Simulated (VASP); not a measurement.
Calculation: modified Becke-Johnson potential (mBJ), VASP's LDA PAW potentials (set 64) (plane waves; VASP).

VASP ran on this input.

File KPOINTS:
```
K-points
0
Gamma
 6 6 6
0 0 0
```

### INCAR
```
SYSTEM=BaSnO3
PREC=Accurate; ENCUT=520; LREAL=.False.
LASPH=.True.
EDIFF=1E-6; NELM=200; ALGO=Normal
LMAXMIX=4; LMIXTAU=.True.
ISMEAR=0; SIGMA=0.05
METAGGA=MBJ
ISIF=0
LWAVE=.False.; LCHARG=.False.
```

File POSCAR:
```
BaSnO3
8.1960530
  0.5000000302   0.0000000000   0.0000000000
  0.0000000000   0.5000000302   0.0000000000
  0.0000000000   0.0000000000   0.5000000302
Ba Sn O
1 1 3
Cartesian
  0.0000000000   0.0000000000   0.0000000000
  0.2500000151   0.2500000151   0.2500000151
  0.2500000151   0.0000000000   0.2500000151
  0.0000000000   0.2500000151   0.2500000151
  0.2500000151   0.2500000151   0.0000000000
```

### KPOINTS_OPT
```
k-points along high-symmetry lines
16
Line-mode
Reciprocal
  0.000000   0.000000   0.000000 ! GAMMA
  0.000000   0.500000   0.000000 ! X

  0.000000   0.500000   0.000000 ! X
  0.500000   0.500000   0.000000 ! M

  0.500000   0.500000   0.000000 ! M
  0.000000   0.000000   0.000000 ! GAMMA

  0.000000   0.000000   0.000000 ! GAMMA
  0.500000   0.500000   0.500000 ! R

  0.500000   0.500000   0.500000 ! R
  0.000000   0.500000   0.000000 ! X

  0.500000   0.500000   0.500000 ! R
  0.500000   0.500000   0.000000 ! M
```

POTCAR, in this order: Ba_sv Sn_d O (LDA.64 set). Program: vasp_std. Read from the step before: WAVECAR.

**OSZICAR**
```
...
DAV: 162    -0.353317485517E+03   -0.15758E+03   -0.17389E+03  1324   0.276E+02    0.207E+01
DAV: 163    -0.303281886145E+03    0.50036E+02   -0.17852E+02  1373   0.109E+02    0.215E+01
DAV: 164    -0.182755363054E+03    0.12053E+03   -0.86935E+02  1250   0.156E+02    0.343E+00
DAV: 165    -0.268038918903E+03   -0.85284E+02   -0.48510E+02  1259   0.139E+02    0.141E+01
DAV: 166    -0.184690184472E+03    0.83349E+02   -0.56229E+02  1051   0.116E+02    0.270E+00
DAV: 167    -0.192419373884E+03   -0.77292E+01   -0.38869E+01  1068   0.343E+01    0.179E+00
DAV: 168    -0.192814285778E+03   -0.39491E+00   -0.40483E+00  1226   0.143E+01    0.184E+00
DAV: 169    -0.405715021652E+03   -0.21290E+03   -0.19962E+03  1362   0.260E+02    0.219E+01
DAV: 170    -0.180685891010E+03    0.22503E+03   -0.11307E+03  1056   0.141E+02    0.786E+00
DAV: 171    -0.209156449149E+03   -0.28471E+02   -0.14453E+02  1009   0.549E+01    0.700E+00
DAV: 172    -0.193774287517E+03    0.15382E+02   -0.33145E+02  1000   0.105E+02    0.340E+00
DAV: 173    -0.199722726168E+03   -0.59484E+01   -0.49300E+01  1351   0.664E+01    0.537E+00
DAV: 174    -0.198293029068E+03    0.14297E+01   -0.40370E+01  1269   0.615E+01    0.257E+00
DAV: 175    -0.199644953979E+03   -0.13519E+01   -0.36656E+00  1423   0.168E+01    0.215E+00
DAV: 176    -0.200685755987E+03   -0.10408E+01   -0.75534E-01  1429   0.691E+00    0.216E+00
DAV: 177    -0.200741523200E+03   -0.55767E-01   -0.50413E+00  1136   0.199E+01    0.269E+00
DAV: 178    -0.201922214215E+03   -0.11807E+01   -0.89113E-01  1133   0.976E+00    0.257E+00
DAV: 179    -0.202946996332E+03   -0.10248E+01   -0.45299E+00  1079   0.176E+01    0.251E+00
DAV: 180    -0.204701212885E+03   -0.17542E+01   -0.25135E+00  1093   0.137E+01    0.289E+00
DAV: 181    -0.203383384045E+03    0.13178E+01   -0.51854E+00  1055   0.160E+01    0.285E+00
DAV: 182    -0.201314552188E+03    0.20688E+01   -0.80160E-01  1191   0.847E+00    0.286E+00
DAV: 183    -0.204875540452E+03   -0.35610E+01   -0.67635E+01  1004   0.609E+01    0.405E+00
DAV: 184    -0.198931916556E+03    0.59436E+01   -0.83376E+01  1005   0.536E+01    0.261E+00
DAV: 185    -0.198405483406E+03    0.52643E+00   -0.57653E+00  1003   0.139E+01    0.279E+00
DAV: 186    -0.198074653241E+03    0.33083E+00   -0.52640E+00  1001   0.148E+01    0.274E+00
DAV: 187    -0.197657099186E+03    0.41755E+00   -0.29515E-01  1036   0.494E+00    0.270E+00
DAV: 188    -0.197668184409E+03   -0.11085E-01   -0.87221E-03  1388   0.630E-01    0.272E+00
DAV: 189    -0.197466513479E+03    0.20167E+00   -0.28899E-01  1047   0.366E+00    0.260E+00
DAV: 190    -0.202277603758E+03   -0.48111E+01   -0.44386E+01  1187   0.453E+01    0.373E+00
DAV: 191    -0.204898907559E+03   -0.26213E+01   -0.18968E+00  1378   0.812E+00    0.422E+00
DAV: 192    -0.198059414331E+03    0.68395E+01   -0.54234E+01  1000   0.463E+01    0.285E+00
DAV: 193    -0.196615388483E+03    0.14440E+01   -0.24985E+01  1018   0.317E+01    0.229E+00
DAV: 194    -0.195618804180E+03    0.99658E+00   -0.13363E+00  1246   0.787E+00    0.215E+00
DAV: 195    -0.195582092998E+03    0.36711E-01   -0.41094E-02  1393   0.863E-01    0.216E+00
DAV: 196    -0.193611669789E+03    0.19704E+01   -0.80435E-01  1060   0.610E+00    0.170E+00
DAV: 197    -0.193357645732E+03    0.25402E+00   -0.89616E-01  1144   0.661E+00    0.203E+00
DAV: 198    -0.194739229435E+03   -0.13816E+01   -0.91719E-01  1002   0.725E+00    0.232E+00
DAV: 199    -0.194695539274E+03    0.43690E-01   -0.93445E-02  1036   0.222E+00    0.235E+00
DAV: 200    -0.193806922378E+03    0.88862E+00   -0.16618E-01  1221   0.277E+00
   1 F= -.19380692E+03 E0= -.19380692E+03  d E =-.381780E-20
       N       E                     dE             ncg
       N       E                     dE             ncg
       N       E                     dE             ncg
       N       E                     dE             ncg
       N       E                     dE             ncg
```

Task: The electronic loop did not converge. What happens with NELM = 300, IMIX = 1, AMIX = 0.1?

Result: The run crashed.
### OSZICAR
```
...
DAV: 179    -0.193912360994E+03    0.16793E+02   -0.23251E+03  1396   0.334E+02    0.165E+01
DAV: 180    -0.185073857099E+03    0.88385E+01   -0.93921E+02  1158   0.210E+02    0.127E+01
DAV: 181    -0.174097754565E+03    0.10976E+02   -0.78478E+01  1258   0.918E+01    0.102E+01
DAV: 182    -0.182474579097E+03   -0.83768E+01   -0.37745E+01  1103   0.466E+01    0.102E+01
DAV: 183    -0.178475660542E+03    0.39989E+01   -0.82610E+01  1125   0.709E+01    0.867E+00
DAV: 184    -0.258524616808E+03   -0.80049E+02   -0.82546E+02  1273   0.217E+02    0.145E+01
DAV: 185    -0.239488670005E+03    0.19036E+02   -0.37007E+02  1301   0.128E+02    0.113E+01
DAV: 186    -0.179774441245E+03    0.59714E+02   -0.11564E+03  1283   0.177E+02    0.833E+00
DAV: 187    -0.183382910204E+03   -0.36085E+01   -0.12741E+02  1383   0.818E+01    0.861E+00
DAV: 188    -0.175768467753E+03    0.76144E+01   -0.14185E+02  1032   0.915E+01    0.577E+00
DAV: 189    -0.176889816236E+03   -0.11213E+01   -0.17216E+01  1132   0.340E+01    0.565E+00
DAV: 190    -0.178622316330E+03   -0.17325E+01   -0.16176E+01  1177   0.384E+01    0.463E+00
DAV: 191    -0.178561255106E+03    0.61061E-01   -0.64255E+01  1200   0.595E+01    0.458E+00
DAV: 192    -0.180412910547E+03   -0.18517E+01   -0.38172E+00  1150   0.171E+01    0.434E+00
DAV: 193    -0.182136551362E+03   -0.17236E+01   -0.54285E+00  1102   0.201E+01    0.424E+00
DAV: 194    -0.205495313132E+03   -0.23359E+02   -0.42705E+02  1066   0.127E+02    0.480E+00
DAV: 195    -0.182210179652E+03    0.23285E+02   -0.26646E+02  1095   0.970E+01    0.446E+00
DAV: 196    -0.180280971599E+03    0.19292E+01   -0.59647E+01  1096   0.628E+01    0.252E+00
DAV: 197    -0.180326480090E+03   -0.45508E-01   -0.20227E+01  1001   0.380E+01    0.293E+00
DAV: 198    -0.180678400477E+03   -0.35192E+00   -0.19177E+01  1016   0.384E+01    0.221E+00
DAV: 199    -0.180660059065E+03    0.18341E-01   -0.22216E+01  1054   0.351E+01    0.232E+00
DAV: 200    -0.211028700197E+03   -0.30369E+02   -0.40708E+02  1184   0.155E+02    0.737E+00
DAV: 201    -0.183576744653E+03    0.27452E+02   -0.61166E+02  1194   0.186E+02    0.435E+00
DAV: 202    -0.178933377026E+03    0.46434E+01   -0.58126E+01  1188   0.711E+01    0.249E+00
DAV: 203    -0.183524448349E+03   -0.45911E+01   -0.99794E+01  1168   0.814E+01    0.317E+00
DAV: 204    -0.186212879512E+03   -0.26884E+01   -0.19108E+02  1111   0.879E+01    0.501E+00
DAV: 205    -0.233096729151E+03   -0.46884E+02   -0.11030E+03  1244   0.282E+02    0.100E+01
DAV: 206    -0.177642826729E+03    0.55454E+02   -0.73029E+02  1215   0.141E+02    0.409E+00
DAV: 207    -0.179049696918E+03   -0.14069E+01   -0.78001E+01  1157   0.791E+01    0.363E+00
DAV: 208    -0.249551658140E+04   -0.23165E+04   -0.24365E+04  1359   0.866E+02    0.501E+01
DAV: 209    -0.231062529565E+03    0.22645E+04   -0.50364E+03  1479   0.388E+02    0.462E+01
DAV: 210    -0.267783075536E+03   -0.36721E+02   -0.37675E+03  1546   0.227E+02    0.613E+01
DAV: 211    -0.223904523316E+03    0.43879E+02   -0.40210E+03  1800   0.657E+02    0.315E+01
DAV: 212    -0.181837907674E+03    0.42067E+02   -0.20109E+03  1636   0.175E+02    0.254E+01
DAV: 213    -0.211319435541E+03   -0.29482E+02   -0.17330E+03  1380   0.248E+02    0.143E+01
DAV: 214    -0.529649814509E+03   -0.31833E+03   -0.38342E+03  1351   0.138E+02    0.392E+01
DAV: 215    -0.265840642188E+04   -0.21288E+04   -0.25055E+04  1218   0.690E+01    0.423E+01
DAV: 216    -0.570770870138E+03    0.20876E+04   -0.43047E+03  1161   0.906E+01    0.139E+01
DAV: 217    -0.198326593002E+03    0.37244E+03   -0.63837E+02  1063   0.155E+02    0.515E+00
DAV: 218    -0.250107827736E+03   -0.51781E+02   -0.11682E+02  1064   0.862E+01    0.297E+01
```

The compound is BaSnO3 in the cubic perovskite structure.
